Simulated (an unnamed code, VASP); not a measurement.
# HC2F (H-CC-F chair, 1 layer): VASP beside the unnamed code, part 2 of 2

Wanted: the spread between two codes on one cell, functional and k mesh. Of the first pair: The structure shown is the start of the unnamed-code relaxation below; VASP solves that cell, so the two are compared at the walk's first step.

VASP 6.6.1 and the unnamed code.

So far: Starting point; the unnamed code: relaxation, PBE.

## (3) VASP: single point, PBE, start cell, pair 1

Level of this step: PBE; plane waves and PAW (F, C, H) (VASP).

The same cell, functional, mesh and smearing now go to VASP, with its own data sets.

Lines of VASP's logs that name or quote its potential files are left out.

File INCAR:

```
SYSTEM = HC2F
PREC = Accurate
ENCUT = 520
EDIFF = 1E-06
NELM = 120
ISMEAR = -1
SIGMA = 0.05
LREAL = .FALSE.
ALGO = Normal
GGA = PE
NBANDS = 14
LORBIT = 11
LWAVE = .FALSE.
LCHARG = .FALSE.
ISIF = 2
LDIPOL = .TRUE.
IDIPOL = 3
DIPOL = 0.5 0.5 0.504
LVHAR = .TRUE.
LASPH = .TRUE.
GGA_COMPAT = .FALSE.
EFERMI = MIDGAP
NELMDL = -8
```

File POSCAR:

```
HC2F
1.0
    2.5080000000      0.0000000000      0.0000000000
   -1.2540000000      2.1719920000      0.0000000000
    0.0000000000      0.0000000000     17.9066670000
F C H
1 2 1
Direct
    0.6666665899      0.3333331799      0.4188384136
    0.6666665899      0.3333331799      0.4931124257
    0.3333331799      0.6666663597      0.5214073060
    0.3333331799      0.6666663597      0.5811615864
```

File KPOINTS:

```
Automatic mesh
0
Gamma
12 12 1
0 0 0
```

Potentials, in the order of the species: F, C and H (PBE family, release 64).

Run with:

```sh
$ mpirun -np 1 vasp_std
```

Numbers of over 12 decimals in the logs are rounded to 6 here.

What it wrote:

```text
[banner, memory and clock lines left out]
running    1 mpi-ranks, on    1 nodes
 distrk:  each k-point on    1 cores,    1 groups
 distr:  one band on    1 cores,    1 groups

 POSCAR found type information on POSCAR F C H
 POSCAR found :  3 types and       4 ions
 LDA part: xc-table for (Slater+PW92), standard interpolation
 POSCAR, INCAR and KPOINTS ok, starting setup
 FFT: planning ... GRIDC
 FFT: planning ... GRID_SOFT
 FFT: planning ... GRID
 WAVECAR not read
 entering main loop
       N       E                     dE             d eps       ncg     rms          rms(c)
DAV:   1     0.129463725072E+03    0.12946E+03   -0.67959E+03   532   0.913E+02
DAV:   2    -0.156664017479E+02   -0.14513E+03   -0.12891E+03   838   0.227E+02
DAV:   3    -0.268391180880E+02   -0.11173E+02   -0.11053E+02   706   0.751E+01
DAV:   4    -0.269902503050E+02   -0.15113E+00   -0.15075E+00   728   0.104E+01
DAV:   5    -0.269930275991E+02   -0.27773E-02   -0.27742E-02   652   0.132E+00
DAV:   6    -0.269931115168E+02   -0.83918E-04   -0.83913E-04   720   0.209E-01
DAV:   7    -0.269931152660E+02   -0.37492E-05   -0.37492E-05   700   0.371E-02
DAV:   8    -0.269931154678E+02   -0.20179E-06   -0.20189E-06   626   0.750E-03    0.822E+00
DAV:   9    -0.256593538040E+02    0.13338E+01   -0.16141E+00   688   0.104E+01    0.441E+00
DAV:  10    -0.253436113676E+02    0.31574E+00   -0.55745E-01   760   0.588E+00    0.177E+00
DAV:  11    -0.253064797423E+02    0.37132E-01   -0.75845E-02   688   0.225E+00    0.473E-01
DAV:  12    -0.253008276607E+02    0.56521E-02   -0.51456E-03   708   0.847E-01    0.195E-01
DAV:  13    -0.252981348082E+02    0.26929E-02   -0.21353E-03   652   0.391E-01    0.713E-02
DAV:  14    -0.252967128780E+02    0.14219E-02   -0.46680E-04   652   0.246E-01    0.421E-02
[...]
DAV:  19    -0.252969422092E+02   -0.12229E-03   -0.13860E-05   550   0.232E-02    0.394E-03
DAV:  20    -0.252969927549E+02   -0.50546E-04   -0.29750E-06   532   0.140E-02    0.221E-03
DAV:  21    -0.252970157817E+02   -0.23027E-04   -0.93812E-07   502   0.783E-03    0.112E-03
DAV:  22    -0.252970342574E+02   -0.18476E-04   -0.82467E-07   516   0.544E-03    0.646E-04
DAV:  23    -0.252970381667E+02   -0.39093E-05   -0.62851E-08   536   0.258E-03    0.418E-04
DAV:  24    -0.252970425269E+02   -0.43602E-05   -0.13225E-07   392   0.232E-03    0.233E-04
DAV:  25    -0.252970445912E+02   -0.20643E-05   -0.35805E-08   446   0.141E-03    0.190E-04
DAV:  26    -0.252970450529E+02   -0.46165E-06   -0.78611E-09   482   0.837E-04
   1 F= -.25297045E+02 E0= -.25297045E+02  d E =-.110004E-10
```

Parts of OUTCAR (step 3):

```text
ion  position               nearest neighbor table
   1  0.667  0.333  0.419-   2 1.33
   2  0.667  0.333  0.493-   1 1.33   3 1.53   3 1.53   3 1.53
   3  0.333  0.667  0.521-   4 1.07   2 1.53   2 1.53   2 1.53
   4  0.333  0.667  0.581-   3 1.07

  LATTYP: Found a hexagonal cell.
 ALAT       =     2.5080000000
 C/A-ratio  =     7.1398193780

 Subroutine GETGRP returns: Found  6 space group operations
 (whereof  6 operations were pure point group operations)

The static configuration has the point symmetry C_3v.

 Found     19 irreducible k-points:

   k-points           NKPTS =     19   k-points in BZ     NKDIM =     19   number of bands    NBANDS=     14

   dimension x,y,z NGX =    20 NGY =   20 NGZ =  140
   dimension x,y,z NGXF=    40 NGYF=   40 NGZF=  280

   ENCUT  =  520.0 eV  38.22 Ry    6.18 a.u.   4.66  4.66 33.29*2*pi/ulx,y,z

   NELECT =      16.0000    total number of electrons

 k-points in reciprocal lattice and weights: Automatic mesh
   0.00000000  0.00000000  0.00000000       0.007
   0.08333333 -0.00000000  0.00000000       0.042
   0.16666667 -0.00000000  0.00000000       0.042
   0.25000000 -0.00000000  0.00000000       0.042
   0.33333333 -0.00000000  0.00000000       0.042
   0.41666667 -0.00000000  0.00000000       0.042
   0.50000000 -0.00000000  0.00000000       0.021
   0.08333333  0.08333333  0.00000000       0.042
   0.16666667  0.08333333  0.00000000       0.083
[...]
0.33333333  0.25000000  0.00000000       0.083
   0.33333333  0.33333333  0.00000000       0.014

 dipolmoment           0.000000      0.000000     -0.142393 electrons x Angstroem

 average (electrostatic) potential at core
       1 -82.6568       2 -58.7843       3 -57.2296       4 -41.3023

 E-fermi :  -1.8670

 k-point     1 :       0.0000    0.0000    0.0000
  band No.  band energies     occupation
    ...
      4      -8.5562      2.00000
      5      -6.5887      2.00000
      6      -6.5887      2.00000
      7      -2.9800      2.00000
      8      -2.9800      2.00000
      9      -0.7541      0.00000
     10       0.9202      0.00000
     11       2.6064      0.00000
     12       4.2345      0.00000
     13       4.7958      0.00000
    ...

 k-point     2 :       0.0833   -0.0000    0.0000
  band No.  band energies     occupation
    ...
      4      -8.6096      2.00000
      5      -6.9167      2.00000
      6      -6.7181      2.00000
      7      -3.5725      2.00000
      8      -3.2124      2.00000
      9      -0.5383      0.00000
     10       1.1470      0.00000
     11       2.8637      0.00000
     12       4.3884      0.00000
     13       4.9850      0.00000
    ...

 k-point     3 :       0.1667   -0.0000    0.0000
  band No.  band energies     occupation
    ...
      4      -8.9667      2.00000
      5      -7.6657      2.00000
      6      -7.0739      2.00000
      7      -4.7822      2.00000
      8      -3.7140      2.00000
      9       0.0714      0.00000
     10       1.7989      0.00000
     11       3.4891      0.00000
     12       4.4548      0.00000
     13       5.4829      0.00000
    ...

  Total        2.5424510      2.5424516      3.7920813      0.0000000     -0.0000000     -0.0000000
  in kB       41.7602086     41.7602196     62.2856078      0.0000000     -0.0000000     -0.0000000
  external PRESSURE =      48.6020120 kB  Pullay stress =       0.0000000 kB

  energy-cutoff  :      520.00
  volume of cell :       97.54
      direct lattice vectors                 reciprocal lattice vectors
     2.508000000  0.000000000  0.000000000     0.398724083  0.230203426  0.000000000
    -1.254000000  2.171992000  0.000000000     0.000000000  0.460406852  0.000000000
     0.000000000  0.000000000 17.906667000     0.000000000  0.000000000  0.055845122

 POSITION                                       TOTAL-FORCE (eV/Angst)
 -----------------------------------------------------------------------------------
      1.25400      0.72400      7.50000        -0.000000     -0.000000     -2.122133
      1.25400      0.72400      8.83000         0.000000      0.000000      2.397056
      0.00000      1.44799      9.33667         0.000000      0.000000     -1.368045
      0.00000      1.44799     10.40667         0.000000      0.000000      1.093122
 -----------------------------------------------------------------------------------
    total drift:                                0.000000      0.000935     -0.000645

  FREE ENERGIE OF THE ION-ELECTRON SYSTEM (eV)
  ---------------------------------------------------
  free  energy   TOTEN  =       -25.2970450529 eV

  energy  without entropy=      -25.2970450529  energy(sigma->0) =      -25.29704505

 vacuum level on the upper side and lower side of the slab         0.146         4.876

 total charge
# of ion       s       p       d       tot
------------------------------------------
    1        1.755   4.407   0.000   6.162
    2        0.827   1.704   0.000   2.531
    3        0.851   1.806   0.000   2.656
    4        0.675   0.050   0.000   0.725
--------------------------------------------------
tot          4.108   7.966   0.000  12.074

[... 3 further parts left out ...]
```

## (4) Side by side

Known differences besides the potentials themselves: the cutoff is 420 eV in the unnamed code and 520 eV in VASP. Total energies have different zeros and are not compared.

Forces (eV/Å; atoms numbered as in POSCAR):

```
atom       unnamed x, y, z          VASP x, y, z
  F1  0.000, 0.000, -1.667  0.000, 0.000, -2.122
  C2   0.000, 0.000, 1.992   0.000, 0.000, 2.397
  C3  0.000, 0.000, -1.390  0.000, 0.000, -1.368
  H4   0.000, 0.000, 1.064   0.000, 0.000, 1.093
```

The forces differ by 176 meV/Å r.m.s., which is 16.7 % of the r.m.s. force of 1.053 eV/Å (both taken over all components). Where the cell holds vacuum, a pressure given here is an average over it and none of the material.

## (5) the unnamed code: relaxation, PBE

This run makes the geometry at which the two programs are then compared.

The structure compared here is the end of the unnamed-code relaxation.

This is the run of step 2 again, met here at its other cell.

## (6) VASP: single point, PBE, cell relaxed in part, pair 2

The same cell, functional, mesh and smearing now go to VASP, with its own data sets.

INCAR, as its differences from that of step 3:

```diff
@@ -2,3 +2,3 @@
 PREC = Accurate
-ENCUT = 520
+ENCUT = 600
 EDIFF = 1E-06
```

File POSCAR:

```
HC2F
1.0
    2.5732288861      0.0000000000      0.0000000000
   -1.2866144430      2.2284815851      0.0000000000
    0.0000000000      0.0000000000     17.9066666667
F C H
1 2 1
Direct
    0.6666666667      0.3333333333      0.4173640019
    0.6666666667      0.3333333333      0.4941018615
    0.3333333333      0.6666666667      0.5206694764
    0.3333333333      0.6666666667      0.5823843921
```

KPOINTS is that of step 3.

Run with:

```sh
$ mpirun -np 1 vasp_std
```

What it wrote:

```text
[... set-up lines as in an earlier step ...]
 entering main loop
       N       E                     dE             d eps       ncg     rms          rms(c)
DAV:   1     0.140438390894E+03    0.14044E+03   -0.73860E+03   532   0.103E+03
DAV:   2    -0.138311498225E+02   -0.15427E+03   -0.13523E+03   892   0.226E+02
DAV:   3    -0.267172623790E+02   -0.12886E+02   -0.12757E+02   724   0.800E+01
DAV:   4    -0.269232623495E+02   -0.20600E+00   -0.20550E+00   734   0.116E+01
[...]
DAV:  24    -0.254506365161E+02   -0.38938E-05   -0.12684E-07   410   0.276E-03    0.317E-04
DAV:  25    -0.254506381133E+02   -0.15971E-05   -0.43060E-08   434   0.163E-03    0.243E-04
DAV:  26    -0.254506389159E+02   -0.80260E-06   -0.85185E-09   536   0.715E-04
   1 F= -.25450639E+02 E0= -.25450639E+02  d E =-.263288E-12
```

From OUTCAR (step 6):

```text
  Total       -0.0712621     -0.0712621      0.4504442     -0.0000000      0.0000000      0.0000000
  in kB       -1.1119027     -1.1119027      7.0282846     -0.0000000      0.0000000      0.0000000
  external PRESSURE =       1.6014931 kB  Pullay stress =       0.0000000 kB

 POSITION                                       TOTAL-FORCE (eV/Angst)
 -----------------------------------------------------------------------------------
      1.28661      0.74283      7.47360        -0.000000      0.000000     -0.376684
      1.28661      0.74283      8.84772         0.000000     -0.000000      0.341800
     -0.00000      1.48565      9.32345         0.000000      0.000000      0.008995
     -0.00000      1.48565     10.42856         0.000000     -0.000000      0.025889
 -----------------------------------------------------------------------------------
    total drift:                               -0.000000      0.000000     -0.000302

  FREE ENERGIE OF THE ION-ELECTRON SYSTEM (eV)
  ---------------------------------------------------
  free  energy   TOTEN  =       -25.4506389159 eV

  energy  without entropy=      -25.4506389159  energy(sigma->0) =      -25.45063892

[... 1 part as in an earlier step ...]

[... 2 further parts left out ...]
[key lines of the parts left out:]
E-fermi :  -2.2994
```

## (7) Side by side

What differs besides the data sets and the points named for the pairs above, as far as they apply: the cutoff is 420 eV in the unnamed code and 600 eV in VASP; the unnamed code's pressure holds a Pulay correction, VASP's none. Total energies have different zeros and are not compared.

Both answers:

```csv
quantity,unnamed code,VASP,difference
pressure (GPa),0.01,0.16,-0.15
gap on the k mesh (eV),2.636,2.618,+0.019
```

Forces (eV/Å; atoms numbered as in POSCAR):

| atom | unnamed code x, y, z | VASP x, y, z |
| --- | --- | --- |
| F1 | 0.000, 0.000, 0.000 | 0.000, 0.000, -0.377 |
| C2 | 0.000, 0.000, 0.000 | 0.000, 0.000, 0.342 |
| C3 | 0.000, 0.000, 0.000 | 0.000, 0.000, 0.009 |
| H4 | 0.000, 0.000, 0.000 | 0.000, 0.000, 0.026 |

The forces differ by 147 meV/Å r.m.s., where the r.m.s. force is 0.000 eV/Å in the unnamed code and 0.147 eV/Å in VASP: the atoms lie near their places of rest in the unnamed code, so a percentage would say little (all taken over all components). A gap on the mesh is an upper bound, since the band edges may lie between its points. Where the cell holds vacuum, a pressure given here is an average over it and none of the material.

## (8) Results

```
r.m.s. force difference (single point, PBE, start cell, pair 1)           : 17 % of the r.m.s. force
r.m.s. force difference (single point, PBE, cell relaxed in part, pair 2) : 147 meV/Å
```

In words: The r.m.s. force difference is 147 meV/Å (single point, PBE, cell relaxed in part, pair 2), beyond the 12 meV/Å picked in this series as the mark of a large difference. What causes the difference of the single point, PBE, start cell, pair 1 pair stays open here. What causes the difference of the single point, PBE, cell relaxed in part, pair 2 pair stays open here. Such differences can come from data sets, numerical settings and the points named under the comparisons, not from the functional's error against experiment.

[Lines on the potential files, build, host, timing and source positions are cut from VASP's logs without a mark.]

[Logs are printed without paths, hosts, clocks, repeated set-up lines and the standing remarks that a program may print on its own settings, such as how far it seeks lower states.]

[Hosts, paths, dates, database ids (printed as entryN), source tags and the programs' standing remarks are cut or masked in the printed files.]

[VASP runs that did not converge can be left out without a line of their own.]
